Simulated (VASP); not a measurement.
Calculation: LDA (Ceperley-Alder, Perdew-Zunger), VASP's LDA PAW potentials (set 64) (plane waves; VASP 6.6.1).

The input files of a VASP run:

**KPOINTS**
```
Automatic mesh
0
Gamma
14 14 14
0 0 0
```

### POSCAR
```
Pt
1.0
  0.0000000000   1.9737529139   1.9737529139
  1.9737529139   0.0000000000   1.9737529139
  1.9737529139   1.9737529139   0.0000000000
Pt
1
Cart
  1.9737529139   0.0000000000   1.9737529139
```

### INCAR
```
! general
SYSTEM  = Pt
PREC    = Accurate
ENCUT   = 400
LREAL   = F
LASPH   = T

! electronic loop
EDIFF   = 1E-8
NELM    = 100
ALGO    = Normal
LMAXMIX = 6

! smearing
ISMEAR  = 1
SIGMA   = 0.1

! ions
IBRION  = 1
NSW     = 30
ISIF    = 2
EDIFFG  = -0.001

! output
LWAVE   = F
LCHARG  = F
```

POTCAR, in this order: Pt (LDA.64 set). Program: vasp_std.

Problem. What will the output report for the number of irreducible k-points (NKPTS), largest plane-wave count, number of space-group operations, FFT grid (NGX, NGY, NGZ)?

Solution. 
The number of irreducible k-points (NKPTS) is 104 and the largest plane-wave count is 295. The number of space-group operations is 48. The FFT grid (NGX, NGY, NGZ) is 18 × 18 × 18.

The compound is Pt in the fcc structure. This cell is one point of a volume scan, at 1.04 of the reference volume. The start is the result of an earlier pass.
